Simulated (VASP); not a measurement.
# HfBe2 (P4_2/mnm) in VASP: a series of runs

Runs on HfBe2. Level: PBEsol. Tasks: single point, relaxation of cell and atoms.

Everything below comes from runs of VASP 6.6.1. Logs are shortened: lines on timing, memory, paths and dates and some standing lists are left out, and cuts for length are marked.

**1. The cell of the first run**

Symmetry: P4_2/mnm, No. 136, tetragonal system. Conventional cell: a = 4.582 Å, b = 4.582 Å, c = 4.761 Å, α = 90.00°, β = 90.00°, γ = 90.00°. Within 3.0 Å of Hf (site symmetry mmm) lie 6 Be at 2.30 to 2.56 Å. Be (site symmetry m2m) has 1 Be at 1.88 Å and 3 Hf at 2.30 to 2.56 Å within 2.6 Å.

**2. Single point, PBEsol**

Input file INCAR:

```
ALGO     = Normal         # electronic algorithm
EDIFF    = 1E-6           # SCF threshold, eV
ENCUT    = 520            # plane-wave cutoff, eV
GGA      = PS             # functional
ISIF     = 2              # what is computed and relaxed
ISMEAR   = -1             # smearing method
LASPH    = True           # aspherical terms in the spheres
LCHARG   = False          # write CHGCAR
LREAL    = False          # projectors in reciprocal space
LWAVE    = False          # write WAVECAR
NBANDS   = 23             # bands
NELM     = 60             # most SCF steps
PREC     = Accurate       # precision mode
SIGMA    = 0.05           # smearing width, eV
```

Input file KPOINTS:

```
k-points
0
Gamma
  4 4 6
```

Input file POSCAR:

```
HfBe2
1.0
    4.5821029747      0.0000000000      0.0000000000
    0.0000000000      4.5821029747      0.0000000000
    0.0000000000      0.0000000000      4.7612030492
Hf Be
2 4
Direct
    0.0000000000      0.0000000000      0.0000000000
    0.5000000000      0.5000000000      0.5000000000
    0.3552955643      0.3552955643      0.0000000000
    0.1447044357      0.8552955643      0.5000000000
    0.6447044357      0.6447044357      0.0000000000
    0.8552955643      0.1447044357      0.5000000000
```

Potentials or basis: VASP PAW PBE potentials, release 64 (Hf_pv, Be).

Started as:

```console
$ cat potpaw_PBE.64/Hf_pv/POTCAR potpaw_PBE.64/Be/POTCAR > POTCAR
$ mpirun -np 1 vasp_std > vasp.out
```

OUTCAR:

```text
EDIFF = 1E-6
   ENCUT = 520
   GGA = PS
   ISIF = 2
   ISMEAR = -1
   LASPH = True
   LREAL = False
   NELM = 60
   PREC = Accurate

 ion  position               nearest neighbor table
   1  0.000  0.000  0.000-   3 2.30   5 2.30   4 2.56   6 2.56   4 2.56   6 2.56
   2  0.500  0.500  0.500-   4 2.30   6 2.30   5 2.56   3 2.56   3 2.56   5 2.56
   3  0.355  0.355  0.000-   5 1.88   1 2.30   2 2.56   2 2.56
   4  0.145  0.855  0.500-   6 1.88   2 2.30   1 2.56   1 2.56
   5  0.645  0.645  0.000-   3 1.88   1 2.30   2 2.56   2 2.56
   6  0.855  0.145  0.500-   4 1.88   2 2.30   1 2.56   1 2.56

  LATTYP: Found a simple tetragonal cell.
 ALAT       =     4.5821029747
 C/A-ratio  =     1.0390868724

  Lattice vectors:

 A1 = (   4.5821029747,   0.0000000000,   0.0000000000)
 A2 = (   0.0000000000,   4.5821029747,   0.0000000000)
 A3 = (   0.0000000000,   0.0000000000,   4.7612030492)

Analysis of symmetry for initial positions (statically):
=====================================================================
 Subroutine PRICEL returns:
 Original cell was already a primitive cell.

 Routine SETGRP: Setting up the symmetry group for a
 simple tetragonal supercell.

 Subroutine GETGRP returns: Found 16 space group operations
 (whereof  8 operations were pure point group operations)
 out of a pool of 16 trial point group operations.

The static configuration has the point symmetry D_2h.
 The point group associated with its full space group is D_4h.

Analysis of symmetry for dynamics (positions and initial velocities):
=====================================================================
 Subroutine PRICEL returns:
 Original cell was already a primitive cell.

 Routine SETGRP: Setting up the symmetry group for a
 simple tetragonal supercell.

 Subroutine GETGRP returns: Found 16 space group operations
 (whereof  8 operations were pure point group operations)
 out of a pool of 16 trial point group operations.

The dynamic configuration has the point symmetry D_2h.
 The point group associated with its full space group is D_4h.

 Subroutine INISYM returns: Found 16 space group operations
 (whereof  8 operations are pure point group operations),
 and found     1 'primitive' translations

----------------------------------------------------------------------------------------

                                     Primitive cell

  volume of cell :      99.9646

  direct lattice vectors                    reciprocal lattice vectors
     4.582102975  0.000000000  0.000000000     0.218240403  0.000000000  0.000000000
     0.000000000  4.582102975  0.000000000     0.000000000  0.218240403  0.000000000
     0.000000000  0.000000000  4.761203049     0.000000000  0.000000000  0.210030950

  length of vectors
     4.582102975  4.582102975  4.761203049     0.218240403  0.218240403  0.210030950

  position of ions in fractional coordinates (direct lattice)
     0.000000000  0.000000000  0.000000000
     0.500000000  0.500000000  0.500000000
     0.355295564  0.355295564  0.000000000
     0.144704436  0.855295564  0.500000000
     0.644704436  0.644704436  0.000000000
     0.855295564  0.144704436  0.500000000

  ion indices of the primitive-cell ions
   primitive index   ion index
                 1           1
                 2           2
                 3           3
                 4           4
                 5           5
                 6           6

----------------------------------------------------------------------------------------

 KPOINTS: k-points

Automatic generation of k-mesh.
 Grid dimensions read from file:
 generate k-points for:    4    4    6

 Generating k-lattice:

  Cartesian coordinates                     Fractional coordinates (reciprocal lattice)
     0.054560101  0.000000000  0.000000000     0.250000000  0.000000000  0.000000000
     0.000000000  0.054560101  0.000000000     0.000000000  0.250000000  0.000000000
     0.000000000  0.000000000  0.035005158     0.000000000  0.000000000  0.166666667

  Length of vectors
     0.054560101  0.054560101  0.035005158

  Shift w.r.t. Gamma in fractional coordinates (k-lattice)
     0.000000000  0.000000000  0.000000000

 Subroutine IBZKPT returns following result:
 ===========================================

 Found     24 irreducible k-points:

 Following reciprocal coordinates:
            Coordinates               Weight
  0.000000  0.000000  0.000000      1.000000
  0.250000  0.000000  0.000000      4.000000
  0.500000  0.000000  0.000000      2.000000
  0.250000  0.250000  0.000000      4.000000
  0.500000  0.250000  0.000000      4.000000
  0.500000  0.500000  0.000000      1.000000
[... 16 lines left out ...]
  0.500000  0.250000  0.500000      4.000000
  0.500000  0.500000  0.500000      1.000000
   k-points           NKPTS =     24   k-points in BZ     NKDIM =     24   number of bands    NBANDS=     23
   number of dos      NEDOS =    301   number of ions     NIONS =      6
[... 87 lines left out ...]
      3     -27.3656      2.00000
      4     -27.3651      2.00000
      5     -27.3062      2.00000
      6     -27.2724      2.00000
[... 15 lines left out ...]
     22       7.2437      0.00000
     23       7.9753      0.00000

 k-point     3 :       0.5000    0.0000    0.0000
  band No.  band energies     occupation
      1     -27.5742      2.00000
      2     -27.5742      2.00000
      3     -27.3680      2.00000
      4     -27.3680      2.00000
      5     -27.2890      2.00000
      6     -27.2890      2.00000
[... 15 lines left out ...]
     22       7.0793      0.00000
     23       8.2350      0.00000

 k-point     4 :       0.2500    0.2500    0.0000
  band No.  band energies     occupation
      1     -27.5765      2.00000
      2     -27.5742      2.00000
      3     -27.3680      2.00000
      4     -27.3655      2.00000
      5     -27.3010      2.00000
      6     -27.2771      2.00000
[... 15 lines left out ...]
     22       7.2510      0.00000
     23       7.5605      0.00000

 k-point     5 :       0.5000    0.2500    0.0000
  band No.  band energies     occupation
      1     -27.5773      2.00000
      2     -27.5773      2.00000
      3     -27.3681      2.00000
      4     -27.3681      2.00000
      5     -27.2887      2.00000
      6     -27.2887      2.00000
[... 15 lines left out ...]
     22       6.7529      0.00000
     23       7.1018      0.00000

 k-point     6 :       0.5000    0.5000    0.0000
  band No.  band energies     occupation
      1     -27.5804      2.00000
      2     -27.5804      2.00000
      3     -27.3681      2.00000
      4     -27.3681      2.00000
      5     -27.2885      2.00000
      6     -27.2885      2.00000
[... 15 lines left out ...]
     22       5.8236      0.00000
     23       6.3872      0.00000

 k-point     7 :       0.0000    0.0000    0.1667
  band No.  band energies     occupation
      1     -27.5724      2.00000
      2     -27.5724      2.00000
      3     -27.3631      2.00000
      4     -27.3631      2.00000
      5     -27.3110      2.00000
      6     -27.2696      2.00000
[... 353 lines left out ...]
     22       6.9504      0.00000
     23       7.9310      0.00000

 k-point    21 :       0.5000    0.0000    0.5000
  band No.  band energies     occupation
      1     -27.5759      2.00000
      2     -27.5759      2.00000
      3     -27.3713      2.00000
      4     -27.3713      2.00000
      5     -27.2867      2.00000
      6     -27.2867      2.00000
[... 15 lines left out ...]
     22       6.6007      0.00000
     23       6.6007      0.00000

 k-point    22 :       0.2500    0.2500    0.5000
  band No.  band energies     occupation
      1     -27.5758      2.00000
      2     -27.5745      2.00000
      3     -27.3716      2.00000
      4     -27.3675      2.00000
      5     -27.2906      2.00000
      6     -27.2878      2.00000
[... 15 lines left out ...]
     22       6.7120      0.00000
     23       7.6599      0.00000

 k-point    23 :       0.5000    0.2500    0.5000
  band No.  band energies     occupation
      1     -27.5767      2.00000
      2     -27.5767      2.00000
      3     -27.3712      2.00000
      4     -27.3712      2.00000
      5     -27.2890      2.00000
      6     -27.2890      2.00000
[... 15 lines left out ...]
     22       6.6133      0.00000
     23       7.5944      0.00000

 k-point    24 :       0.5000    0.5000    0.5000
  band No.  band energies     occupation
      1     -27.5777      2.00000
      2     -27.5777      2.00000
      3     -27.3709      2.00000
      4     -27.3709      2.00000
      5     -27.2914      2.00000
      6     -27.2914      2.00000
[... 15 lines left out ...]
     22       7.2638      0.00000
     23       7.2640      0.00000

------------------------ aborting loop because EDIFF is reached ----------------------------------------

  FORCE on cell =-STRESS in cart. coord.  units (eV):
  Direction    XX          YY          ZZ          XY          YZ          ZX
  --------------------------------------------------------------------------------------
  -------------------------------------------------------------------------------------
  Total        0.1026711      0.1026711      0.1099972      0.0000000      0.0000000      0.0000000
  in kB        1.6455546      1.6455546      1.7629742      0.0000000      0.0000000      0.0000000
  external PRESSURE =       1.6846945 kB  Pullay stress =       0.0000000 kB

 VOLUME and BASIS-vectors are now :
 -----------------------------------------------------------------------------
  energy-cutoff  :      520.00
  volume of cell :       99.96
      direct lattice vectors                 reciprocal lattice vectors
     4.582102975  0.000000000  0.000000000     0.218240403  0.000000000  0.000000000
     0.000000000  4.582102975  0.000000000     0.000000000  0.218240403  0.000000000
     0.000000000  0.000000000  4.761203049     0.000000000  0.000000000  0.210030950

 POSITION                                       TOTAL-FORCE (eV/Angst)
 -----------------------------------------------------------------------------------
      0.00000      0.00000      0.00000         0.000000      0.000000     -0.000000
      2.29105      2.29105      2.38060         0.000000      0.000000     -0.000000
      1.62800      1.62800      0.00000        -0.000340     -0.000340     -0.000000
      0.66305      3.91905      2.38060         0.000340     -0.000340     -0.000000
      2.95410      2.95410      0.00000         0.000340      0.000340      0.000000
      3.91905      0.66305      2.38060        -0.000340      0.000340      0.000000
 -----------------------------------------------------------------------------------
    total drift:                                0.000000      0.000000      0.000000

  FREE ENERGIE OF THE ION-ELECTRON SYSTEM (eV)
  ---------------------------------------------------
  free  energy   TOTEN  =       -29.9086742697 eV

  energy  without entropy=      -29.8893213019  energy(sigma->0) =      -29.89899779
```

It took 1.8 min on 1 thread of Intel Xeon 8259CL, shared host; peak memory 0.22 GiB.

Results:

```yaml
Free_energy: -29.9087 eV
Pressure: 0.2 GPa
Band_gap_on_the_k_mesh: zero (bands 14 and 15 overlap by 0.56 eV)
```

Caveat: the PAW data sets were made with another functional, which shifts forces and pressure a little; spin-orbit coupling is left out, which moves the levels of the heavy elements.

**3. Relaxation of cell and atoms, PBEsol**

Input file INCAR:

```
SYSTEM = HfBe2
ALGO = Normal
EDIFF = 1E-6
EDIFFG = -0.03
ENCUT = 600
GGA = PS
IBRION = 2
ISIF = 3
ISMEAR = -1
LASPH = .TRUE.
LCHARG = .FALSE.
LREAL = .FALSE.
LWAVE = .FALSE.
NELM = 100
NSW = 80
PREC = Accurate
SIGMA = 0.05
```

Input file KPOINTS:

```
k-points
0
G
  5 5 4
  0 0 0
```

POSCAR is that of step 2.

Potentials or basis: VASP PAW PBE potentials, release 64 (Hf_pv, Be).

Started as:

```console
$ cat potpaw_PBE.64/Hf_pv/POTCAR potpaw_PBE.64/Be/POTCAR > POTCAR
$ mpirun -np 1 vasp_std > vasp.out
```

Run time: 2.2 min. Hardware: 1 thread of Intel Xeon 8259CL, shared host; peak memory 0.26 GiB.

It converged, with:

```
Free energy                           : -29.9090 eV
Relaxed volume                        : 16.70 Å³/atom
Relaxed cell                          : a = 4.583 Å, b = 4.583 Å, c = 4.771 Å, α = 90.00°, β = 90.00°, γ = 90.00°
Space group after relaxing (to 0.1 Å) : P4_2/mnm (No. 136)
Energy gained by relaxing             : 0.1 meV/atom
Ionic steps                           : 2
Pressure after relaxing               : 0.0 GPa
```

Step by step:
| step | energy change (eV) | largest force (eV/Å) | pressure (GPa) | volume (Å³) |
| --- | --- | --- | --- | --- |
| 1 | 0.0000 | 0.0233 | 0.16 | 99.96 |
| 2 | -0.0003 | 0.0004 | -0.03 | 100.21 |

Final structure:
```xyz
6
Lattice="4.5829 0.0000 0.0000 0.0000 4.5829 0.0000 0.0000 0.0000 4.7715" Properties=species:S:1:pos:R:3 pbc="T T T"
Hf    0.0000    0.0000    0.0000
Hf    2.2914    2.2914    2.3857
Be    1.6291    1.6291    4.7715
Be    0.6624    3.9205    2.3857
Be    2.9538    2.9538    0.0000
Be    3.9205    0.6624    2.3857
```

Levels at points of the mesh, in eV from the Fermi level:
```
           k point  band 12  band 13  band 14  band 15  band 16  band 17
(0.00, 0.00, 0.00)    -0.81    -0.05    -0.05     0.29     0.29     1.68
(0.00, 0.00, 0.50)    -0.45    -0.45    -0.45    -0.42    -0.42    -0.14
```

Caveat: the highest band is partly filled, so the run has too few bands; the PAW data sets were made with another functional, which shifts forces and pressure a little; spin-orbit coupling is left out, which moves the levels of the heavy elements.

**4. Relaxation of cell and atoms, PBEsol**

This run uses another cell than the first one, of 14.88 Å³/atom.

Input file INCAR:

```
SYSTEM = HfBe2
PREC     = Accurate       ! precision mode
ENCUT    = 600            ! plane-wave cutoff, eV
EDIFF    = 1E-6           ! SCF threshold, eV
ISMEAR   = -1             ! smearing method
SIGMA    = 0.05           ! smearing width, eV
LREAL    = .False.        ! projectors in reciprocal space
LASPH    = .True.         ! aspherical terms in the spheres
NELM     = 60             ! most SCF steps
ALGO     = Normal         ! electronic algorithm
ISIF     = 3              ! what is computed and relaxed
LWAVE    = .False.        ! write WAVECAR
LCHARG   = .False.        ! write CHGCAR
GGA      = PS             ! functional
IBRION   = 2              ! ionic algorithm
NSW      = 80             ! ionic steps
EDIFFG   = -0.03          ! ionic threshold
```

Input file KPOINTS:

```
regular mesh
0
Gamma
  4 4 6
  0 0 0
```

Input file POSCAR:

```
HfBe2
1.0
    5.1600000000      0.0000000000      0.0000000000
    0.0000000000      5.1600000000      0.0000000000
    0.0000000000      0.0000000000      3.3540000000
Hf Be
2 4
Direct
    0.0000000000      0.0000000000      0.0000000000
    0.5000000000      0.5000000000      0.5000000000
    0.3050000000      0.3050000000      0.0000000000
    0.1950000000      0.8050000000      0.5000000000
    0.6950000000      0.6950000000      0.0000000000
    0.8050000000      0.1950000000      0.5000000000
```

Started as:

```console
$ cat potpaw_PBE.64/Hf_pv/POTCAR potpaw_PBE.64/Be/POTCAR > POTCAR
$ mpirun -np 1 vasp_std > vasp.out
```

It took 26 min on 1 thread of Intel Xeon 8259CL, shared host; peak memory 0.25 GiB.

It converged, with:

| Quantity | Value |
| --- | --- |
| Free energy | -29.9028 eV |
| Relaxed volume | 16.68 Å³/atom |
| Relaxed cell | a = 4.586 Å, b = 4.586 Å, c = 4.758 Å, α = 90.00°, β = 90.00°, γ = 90.00° |
| Space group after relaxing (to 0.1 Å) | P4_2/mnm (No. 136) |
| Pressure after relaxing | 0.1 GPa |
| Largest force after relaxing | 0.029 eV/Å |

Forces on the atoms (eV/Å):
```
Hf   0.000  0.000  0.000
Hf   0.000  0.000  0.000
Be   0.021  0.021  0.000
Be  -0.021  0.021  0.000
Be  -0.021 -0.021  0.000
Be   0.021 -0.021  0.000
```

Stress tensor (GPa, compression positive):
```
0.05 0.00 0.00
0.00 0.05 0.00
0.00 0.00 0.22
```

Final structure:
```cif
data_structure
_symmetry_space_group_name_H-M 'P 1'
_symmetry_Int_Tables_number 1
_cell_length_a 4.5860
_cell_length_b 4.5860
_cell_length_c 4.7577
_cell_angle_alpha 90.000
_cell_angle_beta 90.000
_cell_angle_gamma 90.000
_cell_volume 100.06
loop_
_atom_site_label
_atom_site_type_symbol
_atom_site_fract_x
_atom_site_fract_y
_atom_site_fract_z
_atom_site_occupancy
Hf1 Hf 0.00000 0.00000 0.00000 1
Hf2 Hf 0.50000 0.50000 0.50000 1
Be1 Be 0.35511 0.35511 0.00000 1
Be2 Be 0.14489 0.85511 0.50000 1
Be3 Be 0.64489 0.64489 0.00000 1
Be4 Be 0.85511 0.14489 0.50000 1
```

Levels at points of the mesh, in eV from the Fermi level:
| k point | band 10 | band 11 | band 12 | band 13 | band 14 | band 15 | band 16 | band 17 | band 18 |
| --- | --- | --- | --- | --- | --- | --- | --- | --- | --- |
| (0.00, 0.00, 0.00) | -1.15 | -1.02 | -0.79 | -0.06 | -0.06 | 0.28 | 0.28 | 1.70 | 1.98 |
| (0.50, 0.00, 0.00) | -2.08 | -0.78 | -0.78 | -0.72 | -0.72 | 1.13 | 1.13 | 1.90 | 1.90 |
| (0.50, 0.50, 0.00) | -2.59 | -0.99 | -0.99 | -0.67 | -0.67 | 1.67 | 1.67 | 2.52 | 2.52 |
| (0.00, 0.00, 0.50) | -0.94 | -0.46 | -0.46 | -0.45 | -0.45 | -0.44 | -0.44 | -0.16 | -0.16 |
| (0.50, 0.00, 0.50) | -3.50 | -1.37 | -1.37 | -0.13 | -0.13 | 1.50 | 1.50 | 2.15 | 2.15 |
| (0.50, 0.50, 0.50) | -2.32 | -2.19 | -2.19 | -1.91 | -1.91 | 0.04 | 0.04 | 2.66 | 2.66 |

Caveat: the highest band is partly filled, so the run has too few bands; a cell axis changed by over 15 % at a fixed basis, so the end point is rough; the PAW data sets were made with another functional, which shifts forces and pressure a little; spin-orbit coupling is left out, which moves the levels of the heavy elements.

**5. The runs side by side**

| task | cell | k mesh | cutoff (eV) | pressure (GPa) | relaxed volume (Å³/atom) |
| --- | --- | --- | --- | --- | --- |
| single point | a = 4.582, b = 4.582, c = 4.761 Å, 6 atoms, atomic positions A | 4 × 4 × 6 | 520 | 0.2 | - |
| relaxation of cell and atoms | relaxed from a = 4.582, b = 4.582, c = 4.761 Å, 6 atoms, atomic positions A | 5 × 5 × 4 | 600 | 0.0 | 16.70 |
| relaxation of cell and atoms | relaxed from a = 5.160, b = 5.160, c = 3.354 Å, 6 atoms, atomic positions B | 4 × 4 × 6 | 600 | 0.1 | 16.68 |

Alike in all rows: level PBEsol; potentials or basis VASP PAW PBE potentials, release 64 (Hf_pv, Be); no spin polarisation; smearing fermi-dirac 0.05 eV.

Caveats: the PAW data sets were made with another functional, which shifts forces and pressure a little; spin-orbit coupling is left out, which moves the levels of the heavy elements; the highest band is partly filled, so the run has too few bands (at least some runs); a cell axis changed by over 15 % at a fixed basis, so the end point is rough (at least some runs).

Total energies depend on the potentials used, so only differences within one code and one set of settings carry meaning.
